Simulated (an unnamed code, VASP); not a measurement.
# CsCdCl3 in two plane-wave programs, part 2 of 2

Wanted: the spread between two codes on one cell, functional and k mesh. The cell is generated by rule, not measured, and may not be a known phase. The two relaxations start from unlike cells of this crystal (the structure described is the unnamed code's start), so only their ends are compared.

VASP 6.6.1 and the unnamed code.

So far: Set-up; VASP: relaxation of cell and atoms, LDA.

The structure was built from a prototype and need not be the compound's stable phase.

## (3) the unnamed code: relaxation of cell and atoms, LDA

Level of this step: the unnamed code beside VASP: Kohn-Sham DFT, plane waves, LDA (unnamed code).

The unnamed code runs on its PAW soft_1 files.

Its own start cell and the same functional (in two slightly different forms), mesh and smearing now go to the unnamed code, which takes its cutoff from its data sets.

input.yaml reads:

```yaml
crystal:
  lattice:
    - [-5.5981919775, 5.5981919775, 5.5981919775]
    - [5.5981919775, -5.5981919775, 5.5981919775]
    - [5.5981919775, 5.5981919775, -5.5981919775]
  atoms:
    - { symbol: Cs, position: [0.0, 0.0, 0.0] }
    - { symbol: Cs, position: [0.5, 0.5, 0.0] }
    - { symbol: Cs, position: [0.5, 0.0, 0.5] }
    - { symbol: Cs, position: [0.0, 0.5, 0.5] }
    - { symbol: Cd, position: [0.5, 0.5, 0.5] }
    - { symbol: Cd, position: [0.0, 0.0, 0.5] }
    - { symbol: Cd, position: [0.0, 0.5, 0.0] }
    - { symbol: Cd, position: [0.5, 0.0, 0.0] }
    - { symbol: Cl, position: [0.25, 0.25, 0.5] }
    - { symbol: Cl, position: [0.75, 0.75, 0.5] }
    - { symbol: Cl, position: [0.75, 0.25, 0.0] }
    - { symbol: Cl, position: [0.25, 0.75, 0.0] }
    - { symbol: Cl, position: [0.5, 0.25, 0.25] }
    - { symbol: Cl, position: [0.0, 0.75, 0.25] }
    - { symbol: Cl, position: [0.0, 0.25, 0.75] }
    - { symbol: Cl, position: [0.5, 0.75, 0.75] }
    - { symbol: Cl, position: [0.25, 0.5, 0.25] }
    - { symbol: Cl, position: [0.75, 0.0, 0.25] }
    - { symbol: Cl, position: [0.75, 0.5, 0.75] }
    - { symbol: Cl, position: [0.25, 0.0, 0.75] }
kpoints:
  mp_grid: { grid: [2, 2, 2] }
hamiltonian:
  xc: lda
  pseudopotentials: { kind: paw, paw: { folder: soft_1 }, xc_functional: pbe }
scf:
  occupations: { method: fermi_dirac, width: 0.02 }
relax:
  f_tol: 0.02
  max_steps: 100
  cell: {}
```

Started as:

```bash
> dft run input.yaml --threads 4 --pin off --max-ram 17510MiB --backend cpu --events-out ev --progress --plain --runs-dir out
```

Numbers of over 12 decimals in the logs are rounded to 6 here.

Log:

```text
Engine: dft, aarch64-unknown-linux-gnu
Pseudopotentials: kind: paw
Pseudopotential: Cs, paw, valence charge 9, recommended cutoff 420 eV (normal), soft_1/Cs.paw
Pseudopotential: Cd, paw, valence charge 20, recommended cutoff 420 eV (normal), soft_1/Cd.paw
Pseudopotential: Cl, paw, valence charge 7, recommended cutoff 420 eV (normal), soft_1/Cl.paw
Functional definition: SPW92
  exchange = slater_x
  correlation = pw_c
Crystal: 20 atoms, lattice volume = 701.784 Å³
Basis set: ecut = 420 eV, 13811 PW (Γ)
Bands: 120, of which v1, the nominal top of the filled ones, is band 100 counted from 1 (99 counted from 0)
Symmetry: 192 space group operations
Space group: Pm-3m (ITA 221), of the structure as read, at distance tolerance 8.9e-5 Å
k-points: 3 of 8
Non-local potential: Cs, projectors of the file, l = 0: 3, l = 1: 2, l = 2: 2, l = 3: 2
Non-local potential: Cd, projectors of the file, l = 0: 3, l = 1: 2, l = 2: 2, l = 3: 1
Non-local potential: Cl, projectors of the file, l = 0: 2, l = 1: 2, l = 2: 1
PAW form: soft (Blöchl's): semilocal exchange-correlation on the pseudo side does not see the compensation charge
PAW frozen core: Cs, regenerated for the run's functional, and the local potential with it (the file was generated under x = pbe(κ = 0.804, μ = 0.219515), c = pbe(β = 0.066725))
PAW frozen core: Cd, regenerated for the run's functional, and the local potential with it (the file was generated under x = pbe(κ = 0.804, μ = 0.219515), c = pbe(β = 0.066725))
PAW frozen core: Cl, regenerated for the run's functional, and the local potential with it (the file was generated under x = pbe(κ = 0.804, μ = 0.219515), c = pbe(β = 0.066725))
PAW one-centre angular grid: Cs, 194 points (default); XC on 64 Gauss nodes
PAW one-centre angular grid: Cd, 590 points (default); XC on 64 Gauss nodes
PAW one-centre angular grid: Cl, 110 points (default); XC on 64 Gauss nodes
Initial density: superposition of atomic densities (chi_scale 0.1, normalization cell, long waves kept (reshape's long-wave potential 0.00 eV rms))
Initial wavefunctions: pseudopotential atomic-orbital guess
Functional: x = slater, c = lda
SCF iter   1: F=—  HF=-67054.960574 eV  |F-HF|=—  |Δ(HF+E_count)|=         —  Δρ=4.77e-2  dr2=2.12e1  ethr=3.10e-3  ⟨swp⟩=6.7  Hψ=1417  notcnv=0  defer=15
preconditioner: auto → LDOS  [insulator: Δε(μ)=0.115 eV  Ē_g=11.067 eV  σ=0.020 eV  W_gap=0.87  n_scr=134 (ndim 8)  ℏωp=17.7 eV  f_vac=0.034  D(μ)=2.52/eV (n_scr^D=12)  ε∞_Penn≈3.6  β→1.0]
SCF iter   2: F=—  HF=-67051.152197 eV  |F-HF|=—  |Δ(HF+E_count)|=    3.81e0  Δρ=4.51e-2  dr2=1.13e1  ethr=3.10e-3  ⟨swp⟩=4.3  Hψ=926  notcnv=0  defer=44
preconditioner: auto → Resta (q_TF=auto, 2.213 Å⁻¹)  ε∞=3.5  [insulator: Δε(μ)=1.354 eV  Ē_g=11.583 eV  σ=0.020 eV  W_gap=1.00  n_scr=134 (ndim 8)  ℏωp=18.2 eV  f_vac=0.058  D(μ)=0.00/eV (n_scr^D=0)  ε∞_Penn≈3.5  β→0.5]
SCF iter   3: F=—  HF=-67046.585176 eV  |F-HF|=—  |Δ(HF+E_count)|=    4.57e0  Δρ=4.00e-3  dr2=1.48e-1  ethr=3.10e-3  ⟨swp⟩=3.3  Hψ=683  notcnv=0  defer=44
SCF iter   4: F=—  HF=-67046.518423 eV  |F-HF|=—  |Δ(HF+E_count)|=   6.68e-2  Δρ=1.60e-3  dr2=2.48e-2  ethr=7.42e-5  ⟨swp⟩=3.3  Hψ=633  notcnv=0  defer=44
SCF iter   5: F=—  HF=-67046.511397 eV  |F-HF|=—  |Δ(HF+E_count)|=   7.03e-3  Δρ=3.20e-4  dr2=9.66e-4  ethr=1.24e-5  ⟨swp⟩=2.7  Hψ=471  notcnv=0  defer=44
SCF iter   6: F=—  HF=-67046.511466 eV  |F-HF|=—  |Δ(HF+E_count)|=   6.97e-5  Δρ=5.12e-5  dr2=1.04e-5  ethr=4.83e-7  ⟨swp⟩=2.7  Hψ=590  notcnv=0  defer=44
SCF iter   7: F=—  HF=-67046.511830 eV  |F-HF|=—  |Δ(HF+E_count)|=   3.63e-4  Δρ=1.47e-5  dr2=1.23e-6  ethr=5.21e-9  ⟨swp⟩=2.7  Hψ=537  notcnv=0  defer=44
SCF iter   8: F=-67046.511830 eV  HF=-67046.511830 eV  |F-HF|=2.26e-9  |Δ(HF+E_count)|=   9.14e-7  Δρ=2.31e-6  dr2=3.21e-8  ethr=5.00e-11  ⟨swp⟩=3.3  Hψ=1443  notcnv=0
SCF 1 converged in 8 iterations: F = -67046.511830 eV  dr2 = 3.21e-8
  greatest PAW one-centre occupation: 1.000 electrons in one spin orbital (limit 2), on the Cd atom at site 7 (counted from 0), in its partial waves of l = 0
relax step   1: F+E_penalty+E_count = -67046.51183048 eV  Δ(F+E_penalty+E_count) = +0.000e0 eV  max|allowed force component| = 4.511e-24 eV/Å  Δτ_max = 0.0000 Å  P = -5.878 GPa  Ω = 701.784 Å³  (8 SCF iters, dr2 threshold 1.00e-7 eV, accepted)
[...]
relax step   4: F+E_penalty+E_count = -67050.54375728 eV  Δ(F+E_penalty+E_count) = -8.745e-2 eV  max|allowed force component| = 4.435e-24 eV/Å  Δτ_max = 0.0000 Å  P = -0.393 GPa  Ω = 539.922 Å³  energy of the carried Pulay correction = +7.925e-3 eV  (5 SCF iters, dr2 threshold 2.00e-6 eV, accepted)
[...]
relax step   5: F+E_penalty+E_count = -67050.55030623 eV  Δ(F+E_penalty+E_count) = -6.549e-3 eV  max|allowed force component| = 1.845e-24 eV/Å  Δτ_max = 0.0000 Å  P = -0.008 GPa  Ω = 534.959 Å³  energy of the carried Pulay correction = +8.201e-3 eV  (5 SCF iters, dr2 threshold 3.87e-7 eV, accepted)
[...]
relax step   6: F+E_penalty+E_count = -67050.54397145 eV  Δ(F+E_penalty+E_count) = +6.335e-3 eV  max|allowed force component| = 3.532e-26 eV/Å  Δτ_max = 0.0000 Å  P = -0.013 GPa  Ω = 534.959 Å³  stress off target by 1.28e-2 GPa  SCF on the basis re-selected at this cell (its energy is not comparable with the rows above)  (6 SCF iters)
basis re-selected at this cell: Δ(F+E_penalty+E_count) = +6.335e-3 eV, ΔP = -0.005 GPa vs the last step (what re-selecting the basis moved, of the pressure what is left beyond the Pulay correction that the steps carried, after the strain that the cell walked since its last selection, with what the two solves' SCF thresholds leave and, on support functions, any second-order correction that the steps lacked; it is no measure of the basis error at this ecutwfc). The dense FFT grid was sized anew with the basis: this SCF ran on 60×60×60 points, the steps before it on 72×72×72, so part of this shift can come from that change (see relax.cell in the input reference). [rest of the remark cut]
SCF converged after 6 iterations
Free energy (F): -67050.543971 eV
Harris-Foulkes:  -67050.543971 eV  (|F-HF|=2.91e-11)
Internal energy: -67050.543971 eV  (E = F + TS)
E sigma→0 (E₀):  -67050.543971 eV
Fermi energy:    5.184586 eV
--- Per-component energies (eV) ---
  E_band       = -2415.076799
  E_kinetic    = 4181.462397
  E_local      = -22198.963371  (includes V_loc(G=0)·N_el)
  E_nonlocal   = 1012.705516
  E_hartree    = 9827.145055
  E_xc         = -2614.956473
  E_vxc        = -2734.512339  (∫ρ·V_xc dr)
  E_paw        = -42945.822384  (= ΣΔE_a)
  E_vpaw       = -2330.062048  (= ΣTr[D̂ρ^β])
  E_aug_tail   = 0.002537  (compensation charges beyond the density's cutoff)
  E_ewald      = -14318.551668
  E_core_change = 6.434419  (= ΣΔE_core)
  E_smearing   = -0.000000  (= −TS)
  E_closure    = 0.000000  (closes the sum)
  Σ components = -67050.543971   (vs F -67050.543971, Δ=0.00e0)
--- Forces (eV/Å), atoms counted from 1 ---
  atom   1  Cs     0.00000000     0.00000000    -0.00000000
  atom   2  Cs     0.00000000     0.00000000    -0.00000000
  atom   3  Cs     0.00000000     0.00000000    -0.00000000
  atom   4  Cs     0.00000000     0.00000000     0.00000000
  atom   5  Cd     0.00000000    -0.00000000     0.00000000
  atom   6  Cd     0.00000000    -0.00000000    -0.00000000
  atom   7  Cd     0.00000000    -0.00000000    -0.00000000
  atom   8  Cd     0.00000000    -0.00000000     0.00000000
  atom   9  Cl     0.00000000    -0.00000000     0.00000000
  atom  10  Cl     0.00000000    -0.00000000    -0.00000000
  atom  11  Cl     0.00000000    -0.00000000     0.00000000
  atom  12  Cl     0.00000000    -0.00000000     0.00000000
  atom  13  Cl     0.00000000     0.00000000    -0.00000000
  atom  14  Cl     0.00000000     0.00000000     0.00000000
  atom  15  Cl     0.00000000     0.00000000    -0.00000000
  atom  16  Cl     0.00000000     0.00000000    -0.00000000
  atom  17  Cl     0.00000000    -0.00000000    -0.00000000
  atom  18  Cl     0.00000000    -0.00000000    -0.00000000
  atom  19  Cl     0.00000000    -0.00000000    -0.00000000
  atom  20  Cl     0.00000000    -0.00000000    -0.00000000
  max |Σ_I F_I| component: 3.26e-25 eV/Å
--- Stress (GPa, compression-positive) ---
       -0.012813       0.000000      -0.000000
       -0.000000      -0.012813      -0.000000
       -0.000000      -0.000000      -0.012813
  P = ⅓ Tr σ = -0.0128 GPa (-0.128 kbar)
--- Relaxed structure (5 steps of the walk, 5 accepted, 1 SCFs on fresh bases) ---
  F+E_penalty+E_count = -67050.54397145 eV   max|allowed force component| = 3.532e-26 eV/Å   (the final SCF, on the basis selected at the relaxed cell)
  cell:  # Å, volume = 534.9589 Å³
    - [-5.113915, 5.113915, 5.113915]
    - [5.113915, -5.113915, 5.113915]
    - [5.113915, 5.113915, -5.113915]
  atoms:
    - { symbol: Cs, position: [0, 0, 0] }
    - { symbol: Cs, position: [0.500000, 0.500000, 0] }
    - { symbol: Cs, position: [0.500000, 0, 0.500000] }
    - { symbol: Cs, position: [0, 0.500000, 0.500000] }
    - { symbol: Cd, position: [0.500000, 0.500000, 0.500000] }
    - { symbol: Cd, position: [0.0, 0.0, 0.500000] }
    - { symbol: Cd, position: [0.0, 0.500000, 0.0] }
    - { symbol: Cd, position: [0.500000, 0.0, 0.0] }
    - { symbol: Cl, position: [0.250000, 0.250000, 0.500000] }
    - { symbol: Cl, position: [0.75, 0.75, 0.500000] }
    - { symbol: Cl, position: [0.750000, 0.250000, 0.0] }
    - { symbol: Cl, position: [0.250000, 0.750000, 0.0] }
    - { symbol: Cl, position: [0.5, 0.250000, 0.250000] }
    - { symbol: Cl, position: [0.0, 0.750000, 0.250000] }
    - { symbol: Cl, position: [0.0, 0.250000, 0.750000] }
    - { symbol: Cl, position: [0.5, 0.750000, 0.75] }
    - { symbol: Cl, position: [0.250000, 0.5, 0.250000] }
    - { symbol: Cl, position: [0.750000, 0.0, 0.250000] }
    - { symbol: Cl, position: [0.750000, 0.5, 0.75] }
    - { symbol: Cl, position: [0.250000, 0.0, 0.750000] }
```

It took 21 s on 4 threads of Arm Neoverse V1, shared host; peak memory 1.4 GiB.

The column dr2 measures how far the density is from self-consistency, as an energy; F and HF (Harris–Foulkes) agree once it is small.

## (4) Comparison

Known differences besides the potentials themselves: the data sets hold 200 valence electrons in the unnamed code (on its PAW soft_1 files) and 168 in VASP; the cutoff is 420 eV in the unnamed code and 500 eV in VASP; VASP's log shows a relativistic correction to its local exchange, the unnamed code's none; the unnamed code adds a Pulay correction to the stress that steers its cell, VASP none. Total energies have different zeros and are not compared.

The two programs side by side:

| quantity | unnamed code | VASP | difference |
| --- | --- | --- | --- |
| volume (Å³) | 534.96 | 537.76 | -0.52 % |
| edge a after relaxation, in the typed setting (Å) | 8.858 | 8.873 | -0.17 % |

## (5) Outcome

| Item | Value |
| --- | --- |
| difference in volume (relaxation of cell and atoms, LDA) | -0.52 % |

In words: The difference in volume is -0.52 % (relaxation of cell and atoms, LDA), within the 1.2 % picked in this series as the mark of a large difference, as far as the stopping tolerances let one tell. The data sets hold unlike numbers of valence electrons (200 in the unnamed code and 168 in VASP), so part of the differences may come from the potentials. Such differences can come from data sets, numerical settings and the points named under the comparisons, not from the functional's error against experiment.

[Lines on the potential files, build, host, timing and source positions are cut from VASP's logs without a mark.]

[Logs are printed without paths, hosts, clocks, repeated set-up lines and the standing remarks that a program may print on its own settings, such as how far it seeks lower states.]

[Hosts, paths, dates, database ids (printed as entryN), source tags and the programs' standing remarks are cut or masked in the printed files.]

[VASP runs that did not converge can be left out without a line of their own.]
